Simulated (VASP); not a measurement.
Data:

```
CELL_PARAMETERS angstrom
      0.00000     3.10612     3.10612
      3.10612     0.00000     3.10612
      3.10612     3.10612     0.00000
ATOMIC_POSITIONS crystal
  Ga 0.00000 0.00000 0.00000
  Sb 0.23793 0.26207 0.26207
```

These are PBE GGA, VASP's PBE PAW potentials (set 64) (plane waves; VASP 6.6.1) values and carry that method's errors. Run with 480 eV cut-off, 10×10×10 Γ-centred mesh, first-order Methfessel-Paxton smearing of 0.10 eV, potentials Ga_d Sb.

Q: What does the run give for the energy per atom (σ→0), largest force?

A: 
```yaml
energy per atom (σ→0): -3.676 eV/atom
largest_force: 0.545 eV/Å
```

The absolute energy has meaning only against runs of the same code, potentials and settings.

The compound is GaSb in the zinc blende structure. This cell was strained or had an atom moved on purpose.
